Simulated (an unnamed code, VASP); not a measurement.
# SnI2 in two plane-wave programs, part 2 of 2

One calculation is typed for both programs; each brings its own data sets. How far apart do they land? The cell is taken from a series of runs on this material, whose earlier steps may have relaxed, scaled, displaced or heated it; both programs get it as it stands.

VASP 6.6.1 and the unnamed code.

So far: The structure; VASP: single point, HSE06.

## Step 3: unnamed code: single point, HSE06

Level of this step: the unnamed code beside VASP: Kohn-Sham DFT, plane waves, HSE06 (unnamed code).

The unnamed code runs on its default PAW (the set named soft_2) files.

The same cell, functional and mesh now go to the unnamed code, which takes its cutoff from its data sets.

input.yaml reads:

```yaml
crystal:
  lattice:
    - [4.3661603139, 0.0, 0.0]
    - [-2.183080157, 3.7812057488, 0.0]
    - [0.0, 0.0, 30.7]
  atoms:
    - { symbol: Sn, position: [0.0, 0.0, 0.5] }
    - { symbol: I, position: [0.3333333333, 0.6666666667, 0.5611421424] }
    - { symbol: I, position: [0.6666666667, 0.3333333333, 0.4388578576] }
  periodic: [true, true, false]
kpoints:
  mp_grid: { grid: [3, 3, 1] }
  band_path:
    path:
      - [0.0, 0.0, 0.0]
      - [0.5, 0.0, 0.0]
      - [0.3333333333, 0.3333333333, 0.0]
      - [0.1, 0.1, 0.0]
    npoints: 1
hamiltonian:
  xc: hse06
scf:
  occupations: { method: fixed }
  n_extra_bands: 5
output:
  eigenvalues: true
  write_density: true
  write_potential: true
  elf: true
  volumetric_format: npy
```

Run with:

```console
> dft run input.yaml --threads 4 --pin off --max-ram 17510MiB --backend cpu --events-out ev --progress --plain --runs-dir out
```

Numbers of over 12 decimals in the logs are rounded to 6 here.

The program printed:

```text
scf.n_extra_bands = 5 over 24 filled bands (N_el = 48.0): the run solves 29 bands
Engine: dft, aarch64-unknown-linux-gnu
Pseudopotentials: kind: paw
Pseudopotential: Sn, paw, valence charge 14, recommended cutoff 420 eV (normal), Sn.paw
Pseudopotential: I, paw, valence charge 17, recommended cutoff 420 eV (normal), I.paw
Functional definition: HSE06
  parameter a = 0.25
  parameter omega = 0.11/bohr
  exchange = pbe_x - a*pbe_x_sr(omega) + a*exact_x_sr(omega)
  correlation = pbe_c
davidson cushion auto → on  (no smearing: the cushion is to keep the highest requested band from converging to the state above it; pin scf.eigensolver.cushion to override)
Crystal: 3 atoms, lattice volume = 506.837 Å³
Basis set: ecut = 420 eV, 10009 PW (Γ)
Bands: 29, of which v1, the nominal top of the filled ones, is band 24 counted from 1 (23 counted from 0)
Symmetry: 12 space group operations
Space group: P-3m1 (ITA 164), of the structure as read, at distance tolerance 8.0e-5 Å
k-points: 3 of 9
Non-local potential: Sn, projectors of the file, l = 0: 2, l = 1: 2, l = 2: 2, l = 3: 2
Non-local potential: I, projectors of the file, l = 0: 2, l = 1: 2, l = 2: 2, l = 3: 2
PAW form: soft (Blöchl's): semilocal exchange-correlation on the pseudo side does not see the compensation charge
PAW frozen core: Sn, regenerated for the run's functional, and the local potential with it (the file was generated under x = pbe(κ = 0.804, μ = 0.219515), c = pbe(β = 0.066725))
PAW frozen core: I, regenerated for the run's functional, and the local potential with it (the file was generated under x = pbe(κ = 0.804, μ = 0.219515), c = pbe(β = 0.066725))
PAW one-centre angular grid: Sn, 590 points (default); XC on 64 Gauss nodes
PAW one-centre angular grid: I, 590 points (default); XC on 96 Gauss nodes
Initial density: superposition of atomic densities (neutral atoms: chi_scale 0, normalization atom), corrected by the library's trained network
Initial wavefunctions: pseudopotential atomic-orbital guess
Functional: x = pbe(κ = 0.804, μ = 0.219515), c = pbe(β = 0.066725), warm-up for x = pbe(κ = 0.804, μ = 0.219515) + 0.25 (exact − pbe) at short range (hse, ω = 0.207870 Å⁻¹), c = pbe(β = 0.066725); HSE06 as pw.x's `hse` composes it (authors' and Libxc's form: `xc: wpbeh`)
SCF iter   1: F=—  HF=-21051.552537 eV  |F-HF|=—  |Δ(HF+E_count)|=         —  Δρ=7.74e-4  dr2=9.84e-3  ethr=1.77e-3  ⟨swp⟩=18.0  Hψ=430  notcnv=1
preconditioner: auto → none  [insulator: Δε(μ)=2.386 eV  Ē_g=8.924 eV  n_scr=60 (ndim 8)  ℏωp=7.0 eV  f_vac=0.753]
SCF iter   2: F=—  HF=-21051.553755 eV  |F-HF|=—  |Δ(HF+E_count)|=   1.22e-3  Δρ=4.72e-4  dr2=5.58e-3  ethr=2.05e-5  ⟨swp⟩=6.3  Hψ=302  notcnv=0  defer=3
iter 3 solved again at ethr=7.13e-7 eV; its pass at ethr=1.16e-5 eV (dr2=3.42e-4 eV) is discarded
SCF iter   3: F=-21051.553017 eV  HF=-21051.552807 eV  |F-HF|=2.11e-4  |Δ(HF+E_count)|=   9.48e-4  Δρ=2.09e-4  dr2=3.61e-4  ethr=7.13e-7  ⟨swp⟩=3.3  Hψ=462  notcnv=0
SCF 1 stopped early in 3 iterations: F = -21051.553017 eV  dr2 = 3.61e-4
  greatest PAW one-centre occupation: 0.999 electrons in one spin orbital (limit 2), on the I atom at site 2 (counted from 0), in its partial waves of l = 2
Initial density: handed on by an earlier stage of this run
Initial wavefunctions: those handed on with the density
Functional: x = pbe(κ = 0.804, μ = 0.219515) + 0.25 (exact − pbe) at short range (hse, ω = 0.207870 Å⁻¹), c = pbe(β = 0.066725); HSE06 as pw.x's `hse` composes it (authors' and Libxc's form: `xc: wpbeh`)
Exchange kernel: α = 0.2500, screened, ω = 0.2079 Å⁻¹, Wigner–Seitz truncation, v(0) = 1008.7993 eV·Å³, q-mesh 3×3×1, nearest image of the exchange supercell L = 13.10 Å, pair-density grid 20×20×135, without the augmentation charges, whose exchange is taken in its separable form by FFT convolution over the k-point mesh (sized by the pseudopotential files, 27×27×216 at the most), smooth part of the exact exchange by density-matrix convolution
Frozen-core exchange: fock
SCF iter   1: F=—  HF=-21064.961001 eV  |F-HF|=—  |Δ(HF+E_count)|=         —  Δρ=1.55e-3  dr2=2.55e-2  ethr=7.52e-6  ⟨swp⟩=10.7  Hψ=440  notcnv=0
preconditioner: auto → none  [insulator: Δε(μ)=3.077 eV  Ē_g=10.135 eV  n_scr=60 (ndim 8)  ℏωp=7.0 eV  f_vac=0.753]
SCF iter   2: F=—  HF=-21064.955979 eV  |F-HF|=—  |Δ(HF+E_count)|=   5.02e-3  Δρ=7.34e-4  dr2=1.14e-2  ethr=7.52e-6  ⟨swp⟩=5.3  Hψ=289  notcnv=0
SCF iter   3: F=—  HF=-21064.953912 eV  |F-HF|=—  |Δ(HF+E_count)|=   2.07e-3  Δρ=3.33e-4  dr2=1.80e-3  ethr=7.52e-6  ⟨swp⟩=4.3  Hψ=256  notcnv=0
SCF iter   4: F=—  HF=-21064.960698 eV  |F-HF|=—  |Δ(HF+E_count)|=   6.79e-3  Δρ=2.93e-4  dr2=6.78e-4  ethr=1.89e-6  ⟨swp⟩=5.0  Hψ=290  notcnv=0  defer=1
SCF iter   5: F=—  HF=-21064.960533 eV  |F-HF|=—  |Δ(HF+E_count)|=   1.65e-4  Δρ=8.53e-5  dr2=5.00e-5  ethr=1.33e-6  ⟨swp⟩=4.0  Hψ=213  notcnv=0  defer=4
SCF iter   6: F=-21064.960605 eV  HF=-21064.960609 eV  |F-HF|=4.17e-6  |Δ(HF+E_count)|=   7.61e-5  Δρ=3.41e-5  dr2=7.28e-6  ethr=8.70e-8  ⟨swp⟩=5.3  Hψ=256  notcnv=0  defer=1
SCF 2 stopped early in 6 iterations: F = -21064.960605 eV  dr2 = 7.28e-6
hybrid outer 1: dexx = +7.312e-3 eV, tail = 7.14e-5 eV
Exchange kernel: α = 0.2500, screened, ω = 0.2079 Å⁻¹, Wigner–Seitz truncation, v(0) = 1008.7993 eV·Å³, q-mesh 3×3×1, nearest image of the exchange supercell L = 13.10 Å, pair-density grid 20×20×135, without the augmentation charges, whose exchange is taken in its separable form by FFT convolution over the k-point mesh (sized by the pseudopotential files, 27×27×216 at the most), smooth part of the exact exchange by density-matrix convolution
Frozen-core exchange: fock
SCF iter   1: F=—  HF=-21064.960276 eV  |F-HF|=—  |Δ(HF+E_count)|=         —  Δρ=1.39e-5  dr2=3.21e-6  ethr=7.44e-7  ⟨swp⟩=4.0  Hψ=210  notcnv=0
preconditioner: auto → none  [insulator: Δε(μ)=3.062 eV  Ē_g=10.129 eV  n_scr=60 (ndim 8)  ℏωp=7.0 eV  f_vac=0.754]
iter 2 solved again at ethr=3.62e-10 eV; its pass at ethr=4.77e-9 eV (dr2=1.74e-7 eV) is discarded
SCF iter   2: F=—  HF=-21064.960276 eV  |F-HF|=—  |Δ(HF+E_count)|=   1.67e-7  Δρ=6.10e-6  dr2=2.92e-7  ethr=3.62e-10  ⟨swp⟩=3.0  Hψ=507  notcnv=0  defer=1
SCF iter   3: F=-21064.960277 eV  HF=-21064.960277 eV  |F-HF|=3.66e-8  |Δ(HF+E_count)|=   7.41e-7  Δρ=3.25e-6  dr2=5.43e-8  ethr=3.62e-10  ⟨swp⟩=5.0  Hψ=329  notcnv=0  defer=1
SCF 3 converged in 3 iterations: F = -21064.960277 eV  dr2 = 5.43e-8
hybrid outer 2: dexx = +7.863e-7 eV, tail = 1.33e-7 eV, Δε = 4.90e-3 eV (about 3.67e-4 eV left of the loop's levels)
NSCF: frozen V_eff on 4 k-points
WARN: The output density's exchange-correlation potential varies sharply where the density is thin. Do not read a vacuum level from v_tot or v_xc, or from such a field of the output density. On a cell that repeats whose density bears no net charge and no dipole along the vacuum's axis use v_es (v_loc + v_h of the components); under efield.dipole_correction with no amplitude use v_es + v_field, which holds any externa [...]
hybrid SCF converged: 2 outer / 9 inner (+3 warm-up), last move |dexx| = 7.86e-7 eV, tail = 1.33e-7 eV
Stability not checked: this state was not tested for a lower state beside it, because the functional holds exact exchange (a hybrid, or Hartree-Fock), whose exchange loop this test does not read (fock_operator; see scf.lower_state_search)
Free energy (F): -21064.960277 eV
Frozen-core exchange: fock
Harris-Foulkes:  -21064.960277 eV  (|F-HF|=3.66e-8)
Internal energy: -21064.960277 eV  (E = F + TS)
E sigma→0 (E₀):  -21064.960277 eV
Fermi energy:    -6.417497 eV
--- Per-component energies (eV) ---
  E_band       = -1555.821453
  E_kinetic    = 561.159003
  E_local      = -77799.366320  (includes V_loc(G=0)·N_el)
  E_nonlocal   = -216.959386
  E_hartree    = 38766.927546
  E_xc         = -507.770166
  E_vxc        = -283.413620  (∫ρ·V_xc dr)
  E_exx        = -136.402745  (= α·E_x^exact, valence–valence)
  E_paw        = -13771.988623  (= ΣΔE_a)
  E_vpaw       = -1078.321275  (= ΣTr[D̂ρ^β])
  E_aug_tail   = -0.000014  (compensation charges beyond the density's cutoff)
  E_ewald      = 32039.896596
  E_core_change = -0.456169  (= ΣΔE_core)
  E_smearing   = -0.000000  (= −TS)
  E_closure    = 0.000000  (closes the sum)
  Σ components = -21064.960277   (vs F -21064.960277, Δ=0.00e0)
--- Band table (eV) ---
  k-point 0: bands = [... 20 lower, -7.6764, -7.4870, -7.4870, -6.4175, -3.3557, -2.5249, -2.5249, -0.4290, ... 1 higher]
  k-point 1: bands = [... 20 lower, -8.5707, -8.0513, -7.6284, -6.6164, -2.7310, -1.9580, -1.8070, -0.3655, ... 1 higher]
  k-point 2: bands = [... 20 lower, -9.5922, -8.1154, -8.1154, -6.4497, -2.1356, -2.1356, -1.3030, 1.4154, ... 1 higher]
  the weakly bound empty levels are not read free of the cell's end (exact_exchange)
```

It took 49 s on 4 threads of Arm Neoverse V2, shared host; peak memory 3.5 GiB.

The column dr2 measures how far the density is from self-consistency, as an energy; F and HF (Harris–Foulkes) agree once it is small.

## Step 4: Side by side

Known differences besides the potentials themselves: exact exchange at q = 0 is treated differently, which shows on coarse meshes; VASP keeps PBE cores, the unnamed code makes them for the functional; fixed occupations in the unnamed code, narrow Gaussian smearing in VASP; the unnamed code cuts the interaction across the vacuum, VASP repeats the sheet with a dipole correction (LDIPOL); the data sets hold 48 valence electrons in the unnamed code (on its default PAW (the set named soft_2) files) and 28 in VASP; the cutoff is 420 eV in the unnamed code and 400 eV in VASP; VASP takes a coarser grid for exact exchange (PRECFOCK = Fast). Total energies have different zeros and are not compared.

The two programs side by side:

```tsv
quantity	unnamed code	VASP	difference
gap on the k mesh (eV)	3.062	3.061	+0.001
```

A gap on the mesh is an upper bound, since the band edges may lie between its points. Where the cell holds vacuum, a pressure given here is an average over it and none of the material.

## Step 5: Summary of results

| Property | Result |
| --- | --- |
| difference in gap on the k mesh (single point, HSE06) | 0.0011 eV |

In words: The difference in gap on the k mesh is 0.0011 eV (single point, HSE06), within the 0.08 eV picked in this series as the mark of a large difference. The data sets hold unlike numbers of valence electrons (48 in the unnamed code and 28 in VASP), so part of the differences may come from the potentials. How closely two codes agree says nothing of how well the functional describes the real material.

[Lines on the potential files, build, host, timing and source positions are cut from VASP's logs without a mark.]

[Logs are printed without paths, hosts, clocks, repeated set-up lines and the standing remarks that a program may print on its own settings, such as how far it seeks lower states.]

[Hosts, paths, dates, database ids (printed as entryN), source tags and the programs' standing remarks are cut or masked in the printed files.]

[VASP runs that did not converge can be left out without a line of their own.]
